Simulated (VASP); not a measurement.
# From one sheet to two: 1T-PtSe2 monolayer

What are the lattice, gap and band positions of 1T-PtSe2 monolayer, and what does a second sheet change?

Main program and level: VASP 6.6.1; optB86b-vdW; plane waves and PAW (Pt, Se), in the first sound run; inputs show where later runs differ.

This is a report of a sequence of runs, with most program output left out.

## (1) The structure

The cell holds 3 atoms: 1 Pt and 2 Se. Its edges and angles: a = 3.750 Å, b = 3.750 Å, c = 22.000 Å, α = 90.0°, β = 90.0°, γ = 120.0°. Vacuum lies along c.

Coordinates:

```
Pt Se
1.0
     3.75000    0.00000    0.00000
    -1.87500    3.24760    0.00000
     0.00000    0.00000   22.00000
Pt Se
1 2
Direct
  0.00000 0.00000 0.50000
  0.33333 0.66667 0.44091
  0.66667 0.33333 0.55909
```

## (2) Relaxing the monolayer

The sheet's cell relaxes in its plane with the atoms, while the vacuum is kept.

File INCAR:

```
SYSTEM = PtSe2
PREC = Normal
ENCUT = 350
EDIFF = 1E-06
NELM = 120
ISMEAR = 0
SIGMA = 0.03
LREAL = .FALSE.
ALGO = Normal
GGA = MK
AGGAC = 0
LUSE_VDW = .TRUE.
PARAM1 = 0.1234
PARAM2 = 1
LASPH = .TRUE.
NBANDS = 17
LORBIT = 11
LWAVE = .FALSE.
LCHARG = .FALSE.
KPAR = 4
IBRION = 2
NSW = 50
ISIF = 3
EDIFFG = -0.015
POTIM = 0.4
IDIPOL = 3
LDIPOL = .TRUE.
DIPOL = 0.5 0.5 0.5
LATTICE_CONSTRAINTS = .TRUE. .TRUE. .FALSE.
```

File POSCAR:

```
PtSe2
1.0
    3.7500000000      0.0000000000      0.0000000000
   -1.8750000000      3.2475952642      0.0000000000
    0.0000000000      0.0000000000     22.0000000000
Pt Se
1 2
Direct
    0.0000000000      0.0000000000      0.5000000000
    0.3333333333      0.6666666667      0.4409090909
    0.6666666667      0.3333333333      0.5590909091
```

File KPOINTS:

```
Automatic mesh
0
Gamma
9 9 1
0 0 0
```

PAW data sets: Pt and Se (PBE family, release 64).

Started as:

```sh
mpirun -np 4 vasp_std
```

Wall time 2.7 min (4 MPI ranks of Intel Xeon 6975P-C (Granite Rapids), shared host); peak memory 1.6 GiB.

The gap is read on the k-mesh alone, so it is an upper bound where the band edges lie off the mesh. The PAW data sets were made with PBE, which is usual practice but a small mismatch for other functionals. The run keeps the 12 symmetry operations of its start, so it cannot find a distortion of lower symmetry.

Relaxation path:

| step | energy less that of the first step (eV) | largest force (eV/Å) | pressure (GPa) | volume (Å³) |
| --- | --- | --- | --- | --- |
| 1 | 0.0000 | 0.1058 | -0.19 | 267.93 |
| 2 | -0.0040 | 0.2401 | 0.20 | 263.99 |
| 3 | -0.0041 | 0.2229 | 0.15 | 264.49 |
| 4 | -0.0075 | 0.1447 | 0.09 | 263.59 |
| 5 | -0.0094 | 0.0655 | -0.06 | 261.16 |
| 6 | -0.0099 | 0.0003 | -0.02 | 261.92 |

| cell as run | before | after | change |
| --- | --- | --- | --- |
| a (Å) | 3.750 | 3.708 | -1.1 % |
| b (Å) | 3.750 | 3.708 | -1.1 % |

The atoms that moved most (Å, along periodic axes as changes of fractional coordinates times the final cell, across vacuum about the mean position):

| atom | dx | dy | dz | length |
| --- | --- | --- | --- | --- |
| Se3 | 0.000 | 0.000 | 0.033 | 0.033 |
| Se2 | 0.000 | 0.000 | -0.033 | 0.033 |

Final coordinates:

```
Pt Se
1.0
     3.70773    0.00000    0.00000
    -1.85387    3.21099    0.00000
     0.00000    0.00000   22.00000
Pt Se
1 2
Cartesian
  0.0000 0.0000 11.0000
  0.0000 2.1407 9.6673
  1.8539 1.0703 12.3327
```

Numbers from this step:

* electronic cycles: 54
* electrons: 22
* free energy (TOTEN): -8.534 eV
* Fermi energy: -3.037 eV
* metallic: no
* dipole moment: 0, 0, 0 e·Å
* gap on the k-mesh: 1.299 eV
* least direct gap on the k-mesh: 1.525 eV

The run ended after 6 ionic steps, 0.010 eV below its first step, once forces and stress met EDIFFG = -0.015.

## (3) A second relaxation

The plane waves were chosen for the start cell, so the relaxation is repeated from its end.

INCAR: that of step 2 with these lines changed.

```diff
@@ -21,3 +21,3 @@
 IBRION = 2
-NSW = 50
+NSW = 30
 ISIF = 3
```

File POSCAR:

```
PtSe2
1.0
    3.7077323683      0.0000000000      0.0000000000
   -1.8538661842      3.2109904214      0.0000000000
    0.0000000000      0.0000000000     22.0000000000
Pt Se
1 2
Direct
    0.0000000000      0.0000000000      0.5000000000
    0.3333333333      0.6666666667      0.4394234961
    0.6666666667      0.3333333333      0.5605765039
```

KPOINTS is that of step 2.

Started as:

```sh
mpirun -np 4 vasp_std
```

Wall time 59 s (4 MPI ranks); peak memory 1.6 GiB; 3.9 min of CPU time.

Little changed from the start: no atom moved by 0.005 Å and no cell edge by 0.1 %.

Numbers from this step:

| Item | Value |
| --- | --- |
| electronic cycles | 21 |
| free energy (TOTEN) | -8.532 eV |
| Fermi energy | -3.036 eV |

The start already met the threshold, so nothing moved.

## (4) Potential and states of the slab

A static run writes the electrostatic potential without exchange and correlation (LVHAR), which is flat in the vacuum and gives the level to count from. The dipole correction cancels the field that unlike faces would set up across the vacuum.

File INCAR:

```
SYSTEM = PtSe2
PREC = Normal
ENCUT = 350
EDIFF = 1E-06
NELM = 120
ISMEAR = 0
SIGMA = 0.03
LREAL = .FALSE.
ALGO = Fast
GGA = MK
AGGAC = 0
LUSE_VDW = .TRUE.
PARAM1 = 0.1234
PARAM2 = 1
LASPH = .TRUE.
NBANDS = 17
LORBIT = 11
LWAVE = .FALSE.
LCHARG = .TRUE.
IDIPOL = 3
LDIPOL = .TRUE.
DIPOL = 0.5 0.5 0.5
LVHAR = .TRUE.
LVACPOTAV = .TRUE.
NEDOS = 1500
LELF = .TRUE.
```

POSCAR is that of step 3.

KPOINTS is that of step 3.

File KPOINTS_OPT:

```
Line mode
14
Line-mode
Reciprocal
  0.00000000   0.00000000   0.00000000 GAMMA
  0.50000000   0.00000000   0.00000000 M

  0.50000000   0.00000000   0.00000000 M
  0.33333333   0.33333333   0.00000000 K

  0.33333333   0.33333333   0.00000000 K
  0.00000000   0.00000000   0.00000000 GAMMA
```

Started as:

```sh
mpirun -np 4 vasp_std
```

It took 22 s on 4 MPI ranks; peak memory 0.99 GiB.

Numbers from this step:

- electronic cycles: 15
- Fermi energy: -3.074 eV
- least gap on mesh and path: 1.292 eV
- least direct gap on mesh and path: 1.527 eV
- vacuum levels: 2.602, 2.602 eV
- ionisation potentials of the upper and lower face: 5.814, 5.814 eV
- electron affinities of the upper and lower face: 4.521, 4.521 eV

The electronic bands at the labelled points (eV, zero at the valence-band top; v1 is the highest filled band, c1 the lowest empty one):

| point | v4 | v3 | v2 | v1 | c1 | c2 | c3 | c4 |
| --- | --- | --- | --- | --- | --- | --- | --- | --- |
| Γ | -1.34 | -0.73 | 0.00 | 0.00 | 2.90 | 2.90 | 4.17 | 4.73 |
| 0.54 of the way | -2.29 | -0.80 | -0.44 | -0.39 | 1.38 | 2.49 | 5.23 | 5.63 |
| M | -2.31 | -1.96 | -1.77 | -1.49 | 2.34 | 2.64 | 4.57 | 6.10 |
| 0.46 of the way | -2.34 | -2.33 | -1.28 | -1.02 | 1.92 | 2.20 | 5.25 | 7.01 |
| K | -2.52 | -2.31 | -0.99 | -0.99 | 1.72 | 1.72 | 5.92 | 7.93 |
| 0.46 of the way | -2.27 | -1.10 | -0.86 | -0.14 | 1.59 | 1.88 | 5.90 | 5.91 |
| Γ | -1.34 | -0.73 | 0.00 | 0.00 | 2.90 | 2.90 | 4.17 | 4.73 |

Of the projections kept (Pt, Se), the largest for each band there; the rest of the weight can lie on other orbitals:

| point | v4 | v3 | v2 | v1 | c1 | c2 | c3 | c4 |
| --- | --- | --- | --- | --- | --- | --- | --- | --- |
| Γ | Pt 0.79 | Se 0.98 | Se 0.91 | Se 0.91 | Se 0.61 | Se 0.61 | Se 0.59 | Se 0.94 |
| M | Pt 1.00 | Pt 0.90 | Se 0.80 | Se 0.88 | Pt 0.51 | Se 0.59 | Pt 0.61 | Se 0.63 |
| K | Pt 0.98 | Se 0.78 | Pt 0.71 | Pt 0.71 | Se 0.51 | Se 0.51 | Pt 0.55 | Se 0.57 |
| Γ | Pt 0.79 | Se 0.98 | Se 0.91 | Se 0.91 | Se 0.61 | Se 0.61 | Se 0.59 | Se 0.94 |

Zero at the Fermi level. The planar average of the electrostatic potential by height:

| height (Å) | planar average of the electrostatic potential (eV) |
| --- | --- |
| 0 | 5.68 |
| 1 | 5.68 |
| 2 | 5.68 |
| 3 | 5.68 |
| 4 | 5.68 |
| 5 | 5.68 |
| 6 | 5.68 |
| 7 | 5.65 |
| 8 | 5.30 |
| 9 | -0.888 |
| 10 | -7.87 |
| 11 | -11.1 |
| 12 | -7.87 |
| 13 | -0.888 |
| 14 | 5.30 |
| 15 | 5.65 |
| 16 | 5.68 |
| 17 | 5.68 |
| 18 | 5.68 |
| 19 | 5.68 |
| 20 | 5.68 |
| 21 | 5.68 |

Density of states in the PAW spheres, an atom over height of the layer and energy from the Fermi level.

Ten even steps from '_' (0.00 states/eV) to '@' (3.96 states/eV), each cell a mean:
```
______
______
::::::
..--..
__..__
..--..
__..__
..@@..
__::__
__==__
__==__
..++..
__::__
..++..
..##..
__::__
__..__
______
______
______
______
______
```
Columns: height of the layer (Å) from 9.7 to 12.3; rows upwards: energy from the Fermi level (eV) from -7.9 to 0.5.

Valence density in the ca plane at fractional y = 0.000, with atoms of Pt within 0.2 Å of it. It is the smooth field of the valence electrons, not physical close to the nuclei.

Values in e/Å³, 6 rows by 16 columns, each cell a mean:
```
0.0 0.0 0.0 0.0 0.0 0.0 0.0 0.2 1.9 1.5 0.1 0.0 0.0 0.0 0.0 0.0
0.0 0.0 0.0 0.0 0.0 0.0 0.1 0.2 0.6 0.5 0.2 0.0 0.0 0.0 0.0 0.0
0.0 0.0 0.0 0.0 0.0 0.0 0.1 0.3 0.2 0.3 0.3 0.1 0.0 0.0 0.0 0.0
0.0 0.0 0.0 0.0 0.0 0.0 0.1 0.3 0.3 0.3 0.3 0.1 0.0 0.0 0.0 0.0
0.0 0.0 0.0 0.0 0.0 0.0 0.0 0.2 0.9 0.7 0.2 0.0 0.0 0.0 0.0 0.0
0.0 0.0 0.0 0.0 0.0 0.0 0.0 0.3 2.3 1.8 0.1 0.0 0.0 0.0 0.0 0.0
```
Columns run along c (16.0 Å, from fractional 0.11 to 0.83 of the cell), rows up along a (3.7 Å). Atoms in or near the plane, at fractional coordinates: Pt at (0.50, 0.00).

ELF in the ca plane at fractional y = 0.000, with atoms of Pt within 0.2 Å of it. It is the smooth field of the valence electrons, not physical close to the nuclei.

Ten even steps from '0' (0.00) to '9' (0.73), each cell a mean:
```
00000000000000000001353001442100000000000000
00000000000000000012344223443210000000000000
00000000000000001345654444566532100000000000
00000000000000024688875334688875310000000000
00000000020000136899985224799997420000200000
00000000000000125799985324789986310000000000
00000000000000012467765434677653100000000000
00000000000000000123444444444321000001000000
00000000000000000001343102442100000000000000
00000000000000000001352011542000000000000000
```
Columns run along c (16.0 Å, from fractional 0.11 to 0.83 of the cell), rows up along a (3.7 Å). Atoms in or near the plane, at fractional coordinates: Pt at (0.50, 0.00).

The map of layer states is cut here 0.5 eV above the Fermi level, so it leaves out the states above that.

The vacuum level lies 5.81 eV above the highest filled level at the upper face; both faces agree, as the slab has next to no dipole.

The program found no field-free point at its default tolerance, but its printed level agrees with the flat part of the planar average.

## (5) The slab in a field, field -0.1

A field across the slab, with the atoms held, gives the electronic response: the dipole changes linearly with the field, and the energy has a linear term from the slab's own dipole and a quadratic one from its polarisability.

INCAR: that of step 4 with these lines changed.

```diff
@@ -18,3 +18,4 @@
 LWAVE = .FALSE.
-LCHARG = .TRUE.
+LCHARG = .FALSE.
+KPAR = 4
 IDIPOL = 3
@@ -22,5 +23,2 @@
 DIPOL = 0.5 0.5 0.5
-LVHAR = .TRUE.
-LVACPOTAV = .TRUE.
-NEDOS = 1500
-LELF = .TRUE.
+EFIELD = -0.1
```

POSCAR is that of step 4.

KPOINTS is that of step 4.

Started as:

```sh
mpirun -np 4 vasp_std
```

The job ended after 54 s (4 MPI ranks; peak memory 1.6 GiB).

Numbers from this step:

- electronic cycles: 20
- free energy (TOTEN): -8.533 eV
- Fermi energy: -3.055 eV
- dipole moment: 0, 0, -0.03281 e·Å

VASP counts the dipole in electrons times Å, so a positive number points the physical dipole along −c. A positive EFIELD is likewise a physical field along −c.

Energy at zero smearing: -8.53343 eV.

## (6) The slab in a field, field 0.1

INCAR: that of step 5 with these lines changed.

```diff
@@ -23,2 +23,2 @@
 DIPOL = 0.5 0.5 0.5
-EFIELD = -0.1
+EFIELD = 0.1
```

POSCAR is that of step 5.

KPOINTS is that of step 5.

Started as:

```sh
mpirun -np 4 vasp_std
```

Run time: 55 s. Hardware: 4 MPI ranks; peak memory 1.6 GiB.

Numbers from this step:

```yaml
dipole_moment: 0, 0, 0.03281 e·Å
```

Energy at zero smearing: -8.53343 eV.

## (7) With spin-orbit coupling

This step: optB86b-vdW, spin-orbit coupling; plane waves and PAW (Pt, Se) (VASP 6.6.1).

For heavy elements spin-orbit coupling shifts the highest filled levels.

INCAR: that of step 6 with these lines changed.

```diff
@@ -15,4 +15,8 @@
 LASPH = .TRUE.
-NBANDS = 17
-LORBIT = 11
+LNONCOLLINEAR = .TRUE.
+MAGMOM = 0 0 0 0 0 0 0 0 0
+NBANDS = 34
+GGA_COMPAT = .FALSE.
+LSORBIT = .TRUE.
+LMAXMIX = 4
 LWAVE = .FALSE.
@@ -23,2 +27 @@
 DIPOL = 0.5 0.5 0.5
-EFIELD = 0.1
```

POSCAR is that of step 6.

KPOINTS is that of step 6.

KPOINTS_OPT is that of step 4.

Started as:

```sh
mpirun -np 4 vasp_ncl
```

Run time: 2.7 min. Hardware: 4 MPI ranks; peak memory 2.7 GiB.

This step gave:

```yaml
free_energy_toten: -8.933 eV
fermi_energy: -2.800 eV
least_gap_on_mesh_and_path: 1.106 eV
least_direct_gap_on_mesh_and_path: 1.368 eV
dipole_moment: 0, 0, 0 e·Å
```

On-site spin-orbit energy by atom:

| atom | on-site spin-orbit energy (eV) |
| --- | --- |
| Pt1 | -0.741 |
| Se2 | -0.030 |
| Se3 | -0.030 |

Electronic bands along the path, in eV, zero at the valence-band top; v1 is the highest filled band, c1 the lowest empty one:

| point | v4 | v3 | v2 | v1 | c1 | c2 | c3 | c4 |
| --- | --- | --- | --- | --- | --- | --- | --- | --- |
| Γ | -0.37 | -0.37 | 0.00 | 0.00 | 2.68 | 2.68 | 2.71 | 2.71 |
| 0.54 of the way | -0.74 | -0.74 | -0.40 | -0.40 | 1.19 | 1.19 | 2.29 | 2.29 |
| M | -1.90 | -1.90 | -1.59 | -1.59 | 2.15 | 2.15 | 2.43 | 2.43 |
| 0.46 of the way | -1.49 | -1.49 | -1.16 | -1.16 | 1.71 | 1.71 | 2.01 | 2.01 |
| K | -1.26 | -1.26 | -1.08 | -1.08 | 1.52 | 1.52 | 1.53 | 1.53 |
| 0.46 of the way | -1.07 | -1.07 | -0.28 | -0.28 | 1.39 | 1.39 | 1.69 | 1.69 |
| Γ | -0.37 | -0.37 | 0.00 | 0.00 | 2.68 | 2.68 | 2.71 | 2.71 |

On this path the gap is indirect, 1.11 eV, with the valence top at Γ and the conduction bottom between Γ and M. The least direct gap is 1.38 eV.

## (8) A rigid stacking

This step: optB86b-vdW; plane waves and PAW (Pt, Se) (VASP 6.6.1).

System of this step: bilayer of 1T-PtSe2 monolayer. The cell holds 6 atoms: 2 Pt and 4 Se. Cell: a = 3.708 Å, b = 3.708 Å, c = 25.431 Å, α = 90.0°, β = 90.0°, γ = 120.0°. upper sheet same orientation, shifted by (0.00, 0.00). Vacuum lies along c.

Two rigid sheets are set at a typed distance in several high-symmetry stackings, to find where to start. The upper sheet is shifted or turned in the plane and never flipped over.

File INCAR:

```
SYSTEM = PtSe2
PREC = Normal
ENCUT = 350
EDIFF = 1E-05
NELM = 120
ISMEAR = 0
SIGMA = 0.03
LREAL = .FALSE.
ALGO = Fast
GGA = MK
AGGAC = 0
LUSE_VDW = .TRUE.
PARAM1 = 0.1234
PARAM2 = 1
LASPH = .TRUE.
NBANDS = 28
LORBIT = 11
LWAVE = .FALSE.
LCHARG = .FALSE.
KPAR = 4
IDIPOL = 3
LDIPOL = .TRUE.
DIPOL = 0.5 0.5 0.5
```

File POSCAR:

```
PtSe2
1.0
    3.7077323683      0.0000000000      0.0000000000
   -1.8538661842      3.2109904214      0.0000000000
    0.0000000000      0.0000000000     25.4307323432
Pt Se
2 4
Direct
    0.0000000000      0.0000000000      0.3866456900
    0.0000000000      0.0000000000      0.6133543100
    0.3333333300      0.6666666700      0.3342412600
    0.6666666700      0.3333333300      0.4390501200
    0.3333333300      0.6666666700      0.5609498800
    0.6666666700      0.3333333300      0.6657587400
```

KPOINTS is that of step 7.

Started as:

```sh
mpirun -np 4 vasp_std
```

Wall time 50 s (4 MPI ranks); peak memory 1.8 GiB.

Numbers from this step:

- electronic cycles: 15
- electrons: 44
- free energy (TOTEN): -17.34 eV
- Fermi energy: -0.7699 eV
- gap on the k-mesh: 0.7645 eV
- least direct gap on the k-mesh: 1.091 eV

Force by atom:

| atom | x (eV/Å) | y (eV/Å) | z (eV/Å) | size |
| --- | --- | --- | --- | --- |
| Pt1 | 0.000 | 0.000 | 0.103 | 0.103 |
| Pt2 | 0.000 | 0.000 | -0.103 | 0.103 |
| Se3 | 0.000 | 0.000 | -0.050 | 0.050 |
| Se4 | 0.000 | 0.000 | 0.047 | 0.047 |
| Se5 | 0.000 | 0.000 | -0.047 | 0.047 |
| Se6 | 0.000 | 0.000 | 0.050 | 0.050 |

Energy at zero smearing: -17.33709 eV.

## (9) A rigid stacking

INCAR is that of step 8.

File POSCAR:

```
PtSe2
1.0
    3.7077323683      0.0000000000      0.0000000000
   -1.8538661842      3.2109904214      0.0000000000
    0.0000000000      0.0000000000     25.4307323432
Pt Se
2 4
Direct
    0.0000000000      0.0000000000      0.3866456900
    0.3333333300      0.6666666700      0.6133543100
    0.3333333300      0.6666666700      0.3342412600
    0.6666666700      0.3333333300      0.4390501200
    0.6666666700      0.3333333300      0.5609498800
    0.0000000000      1.0000000000      0.6657587400
```

KPOINTS is that of step 8.

Started as:

```sh
mpirun -np 4 vasp_std
```

Wall time 43 s (4 MPI ranks); peak memory 1.7 GiB.

Energy at zero smearing: -17.12997 eV.

## (10) A rigid stacking

INCAR is that of step 9.

File POSCAR:

```
PtSe2
1.0
    3.7077323683      0.0000000000      0.0000000000
   -1.8538661842      3.2109904214      0.0000000000
    0.0000000000      0.0000000000     25.4307323432
Pt Se
2 4
Direct
    0.0000000000      0.0000000000      0.3866456900
    0.6666666700      0.3333333300      0.6133543100
    0.3333333300      0.6666666700      0.3342412600
    0.6666666700      0.3333333300      0.4390501200
    1.0000000000      0.0000000000      0.5609498800
    0.3333333300      0.6666666700      0.6657587400
```

KPOINTS is that of step 9.

Started as:

```sh
mpirun -np 4 vasp_std
```

Elapsed: 48 s, on 4 MPI ranks; peak memory 1.8 GiB.

Energy at zero smearing: -17.32030 eV.

## (11) A rigid stacking

INCAR is that of step 10.

File POSCAR:

```
PtSe2
1.0
    3.7077323683      0.0000000000      0.0000000000
   -1.8538661842      3.2109904214      0.0000000000
    0.0000000000      0.0000000000     25.4307323432
Pt Se
2 4
Direct
    0.0000000000      0.0000000000      0.3866456900
    0.0000000000      0.0000000000      0.6133543100
    0.3333333300      0.6666666700      0.3342412600
    0.6666666700      0.3333333300      0.4390501200
    0.6666666700      0.3333333300      0.5609498800
    0.3333333300      0.6666666700      0.6657587400
```

KPOINTS is that of step 10.

Started as:

```sh
mpirun -np 4 vasp_std
```

Run time: 57 s. Hardware: 4 MPI ranks; peak memory 1.7 GiB; 3.7 min of CPU time.

Energy at zero smearing: -17.09471 eV.

## (12) A rigid stacking

INCAR is that of step 11.

File POSCAR:

```
PtSe2
1.0
    3.7077323683      0.0000000000      0.0000000000
   -1.8538661842      3.2109904214      0.0000000000
    0.0000000000      0.0000000000     25.4307323432
Pt Se
2 4
Direct
    0.0000000000      0.0000000000      0.3866456900
    0.3333333300      0.6666666700      0.6133543100
    0.3333333300      0.6666666700      0.3342412600
    0.6666666700      0.3333333300      0.4390501200
    0.0000000000      1.0000000000      0.5609498800
    0.6666666700      0.3333333300      0.6657587400
```

KPOINTS is that of step 11.

Started as:

```sh
mpirun -np 4 vasp_std
```

The job ended after 55 s (4 MPI ranks; peak memory 1.8 GiB).

Energy at zero smearing: -17.34170 eV.

## (13) Relaxing the bilayer

The lowest stacking relaxes at the monolayer's lattice.

INCAR: that of step 12 with these lines changed.

```diff
@@ -3,3 +3,3 @@
 ENCUT = 350
-EDIFF = 1E-05
+EDIFF = 1E-07
 NELM = 120
@@ -20,2 +20,8 @@
 KPAR = 4
+IBRION = 2
+NSW = 70
+ISIF = 2
+EDIFFG = -0.004
+POTIM = 0.8
+MAXMIX = 40
 IDIPOL = 3
```

POSCAR is that of step 12.

KPOINTS is that of step 12.

Started as:

```sh
mpirun -np 4 vasp_std
```

The job ended after 20 min (4 MPI ranks; peak memory 1.8 GiB).

The run keeps the 6 symmetry operations of its start, so it cannot find a distortion of lower symmetry.

The steps of the relaxation (22 of 29):

| step | energy less that of the first step (eV) | largest force (eV/Å) |
| --- | --- | --- |
| 1 | 0.0000 | 0.0839 |
| 2 | -0.0008 | 0.0523 |
| 4 | -0.0015 | 0.0592 |
| 5 | -0.0017 | 0.0995 |
| 6 | -0.0020 | 0.1001 |
| 8 | -0.0049 | 0.1034 |
| 9 | -0.0081 | 0.1070 |
| 10 | -0.0124 | 0.1154 |
| 12 | -0.0135 | 0.0482 |
| 13 | -0.0136 | 0.0498 |
| 14 | -0.0137 | 0.0203 |
| 16 | -0.0138 | 0.0402 |
| 17 | -0.0138 | 0.0348 |
| 18 | -0.0139 | 0.0195 |
| 20 | -0.0139 | 0.0296 |
| 21 | -0.0140 | 0.0270 |
| 22 | -0.0142 | 0.0241 |
| 24 | -0.0143 | 0.0314 |
| 25 | -0.0143 | 0.0185 |
| 26 | -0.0143 | 0.0171 |
| 28 | -0.0144 | 0.0046 |
| 29 | -0.0144 | 0.0007 |

The atoms that moved most (Å):

| atom | dx | dy | dz | length |
| --- | --- | --- | --- | --- |
| Pt2 | 0.000 | 0.000 | -0.140 | 0.140 |
| Se4 | 0.000 | 0.000 | 0.139 | 0.139 |
| Pt1 | 0.000 | 0.000 | 0.137 | 0.137 |
| Se5 | 0.000 | 0.000 | -0.135 | 0.135 |
| Se6 | 0.000 | 0.000 | -0.134 | 0.134 |
| Se3 | 0.000 | 0.000 | 0.133 | 0.133 |

The relaxed structure:

```cif
data_structure
_symmetry_space_group_name_H-M 'P 1'
_symmetry_Int_Tables_number 1
_cell_length_a 3.7077
_cell_length_b 3.7077
_cell_length_c 25.4307
_cell_angle_alpha 90.000
_cell_angle_beta 90.000
_cell_angle_gamma 120.000
_cell_volume 302.77
loop_
_atom_site_label
_atom_site_type_symbol
_atom_site_fract_x
_atom_site_fract_y
_atom_site_fract_z
_atom_site_occupancy
Pt1 Pt 0.00000 0.00000 0.39203 1
Pt2 Pt 0.33333 0.66667 0.60787 1
Se3 Se 0.33333 0.66667 0.33946 1
Se4 Se 0.66667 0.33333 0.44450 1
Se5 Se 0.00000 0.00000 0.55564 1
Se6 Se 0.66667 0.33333 0.66050 1
```

This step gave:

- electronic cycles: 329
- free energy (TOTEN): -17.36 eV
- Fermi energy: -0.6133 eV
- dipole moment: 0, 0, 0.005527 e·Å
- gap on the k-mesh: 0.6066 eV
- least direct gap on the k-mesh: 1.081 eV

The run ended after 29 ionic steps, 0.014 eV below its first step, once the forces on the free atoms met EDIFFG = -0.004.

(Continued in part 2 of 2.)

[Lines on the potential files, build, host, timing and source positions are cut from VASP's logs without a mark.]

[Logs are printed without paths, hosts, clocks, repeated set-up lines and the standing remarks that a program may print on its own settings, such as how far it seeks lower states.]

[Hosts, paths, dates, database ids (printed as entryN), source tags and the programs' standing remarks are cut or masked in the printed files.]

[Runs that stopped without an error message from VASP are left out.]

[In band tables of VASP the shares of atoms and orbitals are scaled to a sum of 1 inside the atoms' spheres.]
